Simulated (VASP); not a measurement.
# TmZn (Pm-3m) in VASP: a series of runs

The runs below take TmZn through single point, with LDA+U.

Everything below comes from runs of VASP 6.6.1. Logs are shortened: lines on timing, memory, paths and dates and some standing lists are left out, and cuts for length are marked.

## (1) The structure

The structure is cubic, space group Pm-3m (No. 221). Conventional cell: a = 3.514 Å, b = 3.514 Å, c = 3.514 Å, α = 90.00°, β = 90.00°, γ = 90.00°. Tm (site symmetry m-3m) has 8 Zn at 3.04 Å as nearest neighbours. Zn (site symmetry m-3m) is surrounded by 8 Tm at 3.04 Å.

The cell comes from a database or a generator and needn't be the stable form of this composition.

## (2) Single point, LDA+U, collinear spin, typed start

INCAR

```
SYSTEM = TmZn
PREC     = Accurate       ! precision mode
ENCUT    = 520            ! plane-wave cutoff, eV
EDIFF    = 1E-6           ! SCF threshold, eV
ISMEAR   = 0              ! smearing method
SIGMA    = 0.05           ! smearing width, eV
LREAL    = .False.        ! projectors in reciprocal space
LASPH    = .True.         ! aspherical terms in the spheres
NELM     = 150            ! most SCF steps
ALGO     = Normal         ! electronic algorithm
ISIF     = 2              ! what is computed and relaxed
LWAVE    = .False.        ! write WAVECAR
LCHARG   = .False.        ! write CHGCAR
ISPIN    = 2              ! spin polarisation
MAGMOM   = 2 0            ! initial moments
LORBIT   = 11             ! projections on sites
LMAXMIX  = 6              ! l up to which the mixer works
LDAU     = .True.         ! DFT+U
LDAUTYPE = 2            
LDAUL    = 3 -1           ! shell
LDAUU    = 7 0            ! U, eV
LDAUJ    = 0 0          
LDAUPRINT= 1            
GGA      = CA             ! functional
NBANDS   = 28             ! bands
```

KPOINTS

```
regular mesh
0
Gamma
  8 8 8
  0 0 0
```

POSCAR

```
TmZn
1.0
    3.5140010597      0.0000000000      0.0000000000
    0.0000000000      3.5140010597      0.0000000000
    0.0000000000      0.0000000000      3.5140010597
Tm Zn
1 1
Direct
    0.0000000000      0.0000000000      0.0000000000
    0.5000000000      0.5000000000      0.5000000000
```

Potentials or basis: VASP PAW PBE potentials, release 64 (Tm, Zn).

Command:

```sh
$ cat potpaw_PBE.64/Tm/POTCAR potpaw_PBE.64/Zn/POTCAR > POTCAR
$ mpirun -np 1 vasp_std > vasp.out
```

OUTCAR:

```text
SYSTEM = TmZn
   PREC = Accurate
   ENCUT = 520
   EDIFF = 1E-6
   ISMEAR = 0
   LREAL = .False.
   LASPH = .True.
   NELM = 150
   ISIF = 2
   ISPIN = 2
   LORBIT = 11
   GGA = CA

 ion  position               nearest neighbor table
   1  0.000  0.000  0.000-   2 3.04   2 3.04   2 3.04   2 3.04   2 3.04   2 3.04   2 3.04   2 3.04

   2  0.500  0.500  0.500-   1 3.04   1 3.04   1 3.04   1 3.04   1 3.04   1 3.04   1 3.04   1 3.04

  LATTYP: Found a simple cubic cell.
 ALAT       =     3.5140010597

  Lattice vectors:

 A1 = (   3.5140010597,   0.0000000000,   0.0000000000)
 A2 = (   0.0000000000,   3.5140010597,   0.0000000000)
 A3 = (   0.0000000000,   0.0000000000,   3.5140010597)

Analysis of symmetry for initial positions (statically):
=====================================================================
 Subroutine PRICEL returns:
 Original cell was already a primitive cell.

 Routine SETGRP: Setting up the symmetry group for a
 simple cubic supercell.

 Subroutine GETGRP returns: Found 48 space group operations
 (whereof 48 operations were pure point group operations)
 out of a pool of 48 trial point group operations.

The static configuration has the point symmetry O_h .

Analysis of symmetry for dynamics (positions and initial velocities):
=====================================================================
 Subroutine PRICEL returns:
 Original cell was already a primitive cell.

 Routine SETGRP: Setting up the symmetry group for a
 simple cubic supercell.

 Subroutine GETGRP returns: Found 48 space group operations
 (whereof 48 operations were pure point group operations)
 out of a pool of 48 trial point group operations.

The dynamic configuration has the point symmetry O_h .

Analysis of structural, dynamic, and magnetic symmetry:
=====================================================================
 Subroutine PRICEL returns:
 Original cell was already a primitive cell.

 Routine SETGRP: Setting up the symmetry group for a
 simple cubic supercell.

 Subroutine GETGRP returns: Found 48 space group operations
 (whereof 48 operations were pure point group operations)
 out of a pool of 48 trial point group operations.

The overall configuration has the point symmetry O_h .

 Subroutine INISYM returns: Found 48 space group operations
 (whereof 48 operations are pure point group operations),
 and found     1 'primitive' translations

----------------------------------------------------------------------------------------

                                     Primitive cell

  volume of cell :      43.3916

  direct lattice vectors                    reciprocal lattice vectors
     3.514001060  0.000000000  0.000000000     0.284575896  0.000000000  0.000000000
     0.000000000  3.514001060  0.000000000     0.000000000  0.284575896  0.000000000
     0.000000000  0.000000000  3.514001060     0.000000000  0.000000000  0.284575896

  length of vectors
     3.514001060  3.514001060  3.514001060     0.284575896  0.284575896  0.284575896

[... 117 lines left out ...]
  energy-cutoff  :      520.00
  volume of cell :       43.39
 maximum number of plane-waves:      1189
 NGX is ok and might be reduce to    28
   NGX = 13   NGY = 13   NGZ = 13

 number of electron      35.0000000 magnetization       2.0000000

atom =   1  type =  1  l = 3

 onsite density matrix

spin component  1

  0.8188 -0.0000  0.2224  0.0000  0.0000 -0.0000 -0.0000
 -0.0000  0.9902  0.0000 -0.0000 -0.0000  0.0000  0.0000
  0.2224  0.0000  0.7039 -0.0000 -0.0000 -0.0000  0.0000
  0.0000 -0.0000 -0.0000  0.9910 -0.0000 -0.0000 -0.0000
  0.0000 -0.0000 -0.0000 -0.0000  0.7039  0.0000 -0.2224
 -0.0000  0.0000 -0.0000 -0.0000  0.0000  0.5317  0.0000
 -0.0000  0.0000  0.0000 -0.0000 -0.2224  0.0000  0.8188

spin component  2

  0.9938  0.0000 -0.0010 -0.0000 -0.0000  0.0000  0.0000
  0.0000  0.9925  0.0000 -0.0000  0.0000 -0.0000  0.0000
 -0.0010  0.0000  0.9944  0.0000  0.0000  0.0000 -0.0000
 -0.0000 -0.0000  0.0000  0.9931  0.0000  0.0000  0.0000
 -0.0000  0.0000  0.0000  0.0000  0.9944 -0.0000  0.0010
  0.0000 -0.0000  0.0000  0.0000 -0.0000  0.9951  0.0000
  0.0000  0.0000 -0.0000  0.0000  0.0010  0.0000  0.9938

 occupancies and eigenvectors

  o =  0.5317  v =  0.0000  0.0000 -0.0000  0.0000 -0.0001 -1.0000 -0.0001  0.0000  0.0000  0.0000  0.0000  0.0000  0.0000  0.0000      0.0000  0.0000  0.0000  0.0000  0.0000  0.0000  0.0000  0.0000  0.0000  0.0000  0.0000  0.0000  0.0000  0.0000
  o =  0.5317  v =  0.6121  0.0000 -0.7902 -0.0000 -0.0244  0.0000 -0.0189  0.0000  0.0000  0.0000  0.0000  0.0000  0.0000  0.0000      0.0000  0.0000  0.0000  0.0000  0.0000  0.0000  0.0000  0.0000  0.0000  0.0000  0.0000  0.0000  0.0000  0.0000
  o =  0.5317  v = -0.0189 -0.0000  0.0244 -0.0000 -0.7902  0.0001 -0.6121  0.0000  0.0000  0.0000  0.0000  0.0000  0.0000  0.0000      0.0000  0.0000  0.0000  0.0000  0.0000  0.0000  0.0000  0.0000  0.0000  0.0000  0.0000  0.0000  0.0000  0.0000
  o =  0.9902  v =  0.0000 -1.0000  0.0000  0.0000  0.0000  0.0000 -0.0000  0.0000  0.0000  0.0000  0.0000  0.0000  0.0000  0.0000      0.0000  0.0000  0.0000  0.0000  0.0000  0.0000  0.0000  0.0000  0.0000  0.0000  0.0000  0.0000  0.0000  0.0000
  o =  0.9910  v = -0.0000 -0.0000 -0.0000 -1.0000  0.0001 -0.0000 -0.0001  0.0000  0.0000  0.0000  0.0000  0.0000  0.0000  0.0000      0.0000  0.0000  0.0000  0.0000  0.0000  0.0000  0.0000  0.0000  0.0000  0.0000  0.0000  0.0000  0.0000  0.0000
  o =  0.9910  v =  0.0378  0.0000  0.0293  0.0001  0.6117 -0.0000 -0.7897  0.0000  0.0000  0.0000  0.0000  0.0000  0.0000  0.0000      0.0000  0.0000  0.0000  0.0000  0.0000  0.0000  0.0000  0.0000  0.0000  0.0000  0.0000  0.0000  0.0000  0.0000
  o =  0.9910  v =  0.7897  0.0000  0.6117 -0.0000 -0.0293 -0.0000  0.0378  0.0000  0.0000  0.0000  0.0000  0.0000  0.0000  0.0000      0.0000  0.0000  0.0000  0.0000  0.0000  0.0000  0.0000  0.0000  0.0000  0.0000  0.0000  0.0000  0.0000  0.0000
  o =  0.9925  v =  0.0000  0.0000  0.0000  0.0000  0.0000  0.0000  0.0000  0.0000 -1.0000  0.0000  0.0000 -0.0000  0.0000  0.0000      0.0000  0.0000  0.0000  0.0000  0.0000  0.0000  0.0000  0.0000  0.0000  0.0000  0.0000  0.0000  0.0000  0.0000
  o =  0.9931  v =  0.0000  0.0000  0.0000  0.0000  0.0000  0.0000  0.0000 -0.0001 -0.0000 -0.0000  0.0013  0.6124  0.0000 -0.7906      0.0000  0.0000  0.0000  0.0000  0.0000  0.0000  0.0000  0.0000  0.0000  0.0000  0.0000  0.0000  0.0000  0.0000
  o =  0.9931  v =  0.0000  0.0000  0.0000  0.0000  0.0000  0.0000  0.0000 -0.7906 -0.0000 -0.6124 -0.0000 -0.0000  0.0000  0.0001      0.0000  0.0000  0.0000  0.0000  0.0000  0.0000  0.0000  0.0000  0.0000  0.0000  0.0000  0.0000  0.0000  0.0000
  o =  0.9931  v =  0.0000  0.0000  0.0000  0.0000  0.0000  0.0000  0.0000  0.0000 -0.0000  0.0000 -1.0000  0.0008 -0.0000 -0.0011      0.0000  0.0000  0.0000  0.0000  0.0000  0.0000  0.0000  0.0000  0.0000  0.0000  0.0000  0.0000  0.0000  0.0000
  o =  0.9951  v =  0.0000  0.0000  0.0000  0.0000  0.0000  0.0000  0.0000  0.6124 -0.0000 -0.7906 -0.0000 -0.0000 -0.0000  0.0000      0.0000  0.0000  0.0000  0.0000  0.0000  0.0000  0.0000  0.0000  0.0000  0.0000  0.0000  0.0000  0.0000  0.0000
  o =  0.9951  v =  0.0000  0.0000  0.0000  0.0000  0.0000  0.0000  0.0000 -0.0000 -0.0000 -0.0000  0.0000 -0.7906 -0.0001 -0.6124      0.0000  0.0000  0.0000  0.0000  0.0000  0.0000  0.0000  0.0000  0.0000  0.0000  0.0000  0.0000  0.0000  0.0000
  o =  0.9951  v =  0.0000  0.0000  0.0000  0.0000  0.0000  0.0000  0.0000  0.0000  0.0000  0.0000 -0.0000 -0.0001  1.0000 -0.0001      0.0000  0.0000  0.0000  0.0000  0.0000  0.0000  0.0000  0.0000  0.0000  0.0000  0.0000  0.0000  0.0000  0.0000

 number of electron      35.0000048 magnetization      -1.4429827

 Free energy of the ion-electron system (eV)
  ---------------------------------------------------
  ext. energy  EPLUGINS =         0.00000000
  ---------------------------------------------------
  free energy    TOTEN  =        -4.08587718 eV

  energy without entropy =       -4.06460488  energy(sigma->0) =       -4.07524103

 E-fermi :   2.1937     XC(G=0): -11.2805

 val. band max:        2.1925279605   @ k =   0.5000   0.2500   0.1250
 cond. band min:       2.1963998384   @ k =   0.2500   0.1250   0.0000
 fundamental gap:      0.0038718779
 Fermi energy:         2.1937494303

 spin component 1

 k-point     1 :       0.0000    0.0000    0.0000
  band No.  band energies     occupation
      1     -47.1887      1.00000
      2     -20.6517      1.00000
      3     -20.6517      1.00000
      4     -20.6517      1.00000
      5      -5.1892      1.00000
      6      -5.0873      1.00000
[... 1481 lines left out ...]
     27      13.4169      0.00000
     28      14.8466      0.00000

 [... further k-points ...]

------------------------ aborting loop because EDIFF is reached ----------------------------------------

  FORCE on cell =-STRESS in cart. coord.  units (eV):
  Direction    XX          YY          ZZ          XY          YZ          ZX
  --------------------------------------------------------------------------------------
  -------------------------------------------------------------------------------------
  Total       -0.6892423     -0.6892423     -0.6892423      0.0000000      0.0000000      0.0000000
  in kB      -25.4493573    -25.4493573    -25.4493573      0.0000000      0.0000000      0.0000000
  external PRESSURE =     -25.4493573 kB  Pullay stress =       0.0000000 kB

 VOLUME and BASIS-vectors are now :
 -----------------------------------------------------------------------------
  energy-cutoff  :      520.00
  volume of cell :       43.39
      direct lattice vectors                 reciprocal lattice vectors
     3.514001060  0.000000000  0.000000000     0.284575896  0.000000000  0.000000000
     0.000000000  3.514001060  0.000000000     0.000000000  0.284575896  0.000000000
     0.000000000  0.000000000  3.514001060     0.000000000  0.000000000  0.284575896

 POSITION                                       TOTAL-FORCE (eV/Angst)
 -----------------------------------------------------------------------------------
      0.00000      0.00000      0.00000         0.000000      0.000000      0.000000
      1.75700      1.75700      1.75700         0.000000      0.000000      0.000000
 -----------------------------------------------------------------------------------
    total drift:                                0.000000      0.000000      0.000000

  FREE ENERGIE OF THE ION-ELECTRON SYSTEM (eV)
  ---------------------------------------------------
  free  energy   TOTEN  =        -4.0858771788 eV

  energy  without entropy=       -4.0646048808  energy(sigma->0) =       -4.07524103

 total charge

# of ion       s       p       d       f       tot
--------------------------------------------------
    1        2.171   5.953   0.415  12.507  21.046
    2        0.721   0.414   9.691   0.000  10.825
--------------------------------------------------
tot          2.891   6.367  10.106  12.507  31.872

 magnetization (x)

# of ion       s       p       d       f       tot
--------------------------------------------------
    1       -0.007   0.012  -0.016  -1.398  -1.409
    2       -0.001  -0.006   0.003   0.000  -0.005
--------------------------------------------------
tot         -0.008   0.006  -0.014  -1.398  -1.414
```

Wall time 7.1 min (1 thread of AMD EPYC 7R13 (Zen 3), shared host); peak memory 0.19 GiB.

What came out:

- Free energy: -4.0859 eV
- Pressure: -2.5 GPa
- Band gap on the k mesh: none (metal or under the smearing width)
- Net moment: -1.44 μB per cell
- Site moments: Tm -1.41; Zn -0.01 μB
- Valence electrons inside the program's atomic spheres: Tm 21.05; Zn 10.82

Eigenvalues of the final occupation matrices:
| site | spin | trace | eigenvalues |
| --- | --- | --- | --- |
| site 1 f | 1 | 5.56 | 0.53 0.53 0.53 0.99 0.99 0.99 0.99 |
| site 1 f | 2 | 6.96 | 0.99 0.99 0.99 0.99 1.00 1.00 1.00 |

Caveat: the magnetic or orbital state may not be the lowest; the PAW data sets were made with another functional, which shifts forces and pressure a little; spin-orbit coupling is left out, which moves the levels of the heavy elements. The state reached can hang on the start; a lower one may exist.

## (3) Single point, LDA+U, collinear spin, typed start

INCAR

```
ALGO = Normal
EDIFF = 1E-7
ENCUT = 520
GGA = CA
ISIF = 2
ISMEAR = 0
ISPIN = 2
LASPH = True
LCHARG = False
LDAU = True
LDAUJ = 0 0
LDAUL = 3 -1
LDAUPRINT = 1
LDAUTYPE = 2
LDAUU = 7 0
LMAXMIX = 6
LORBIT = 11
LREAL = False
LWAVE = False
MAGMOM = 0.5 0
NBANDS = 28
NELM = 150
PREC = Accurate
SIGMA = 0.05
```

KPOINTS

```
k-points
0
Gamma
  4 4 4
```

POSCAR is that of step 2.

Potentials or basis: VASP PAW PBE potentials, release 64 (Tm, Zn).

Command:

```sh
$ cat potpaw_PBE.64/Tm/POTCAR potpaw_PBE.64/Zn/POTCAR > POTCAR
$ mpirun -np 1 vasp_std > vasp.out
```

Wall time 2.4 min (1 thread of AMD EPYC 7R13 (Zen 3), shared host); peak memory 0.15 GiB.

It converged, with:

```
Free energy                                           : -3.9538 eV
Pressure                                              : -2.3 GPa
Band gap on the k mesh                                : none (metal or under the smearing width)
Net moment                                            : -1.39 μB per cell
Site moments                                          : Tm -1.38; Zn +0.00 μB
Valence electrons inside the program's atomic spheres : Tm 21.06; Zn 10.83
```

Levels at points of the mesh, in eV from the Fermi level:
Spin up:
```csv
k point,band 15,band 16,band 17,band 18,band 19,band 20
"(0.00, 0.00, 0.00)",-0.06,-0.06,-0.06,0.74,0.74,5.01
"(0.50, 0.00, 0.00)",-3.25,-0.12,-0.01,-0.01,1.33,2.22
"(0.50, 0.50, 0.00)",-0.44,-0.44,0.04,0.44,0.44,0.54
"(0.50, 0.50, 0.50)",-1.60,-1.60,-0.28,0.02,0.02,0.02
```
Spin down:
```
           k point  band 16  band 17  band 18  band 19  band 20  band 21
(0.00, 0.00, 0.00)    -4.13    -4.13     0.69     0.69     4.96     4.96
(0.50, 0.00, 0.00)    -4.08    -3.87    -3.66     1.27     2.14     2.14
(0.50, 0.50, 0.00)    -4.07    -3.95    -0.02    -0.02     0.48     3.96
(0.50, 0.50, 0.50)    -4.14    -1.64    -1.64    -1.64    -0.35     5.75
```

Eigenvalues of the final occupation matrices:
| site | spin | trace | eigenvalues |
| --- | --- | --- | --- |
| site 1 f | 1 | 5.58 | 0.54 0.54 0.54 0.99 0.99 0.99 0.99 |
| site 1 f | 2 | 6.96 | 0.99 0.99 0.99 0.99 1.00 1.00 1.00 |

Caveat: the k mesh is coarse (spacing up to 0.45 Å⁻¹), so the values aren't converged; the magnetic or orbital state may not be the lowest; the PAW data sets were made with another functional, which shifts forces and pressure a little; spin-orbit coupling is left out, which moves the levels of the heavy elements. The state reached can hang on the start; a lower one may exist.
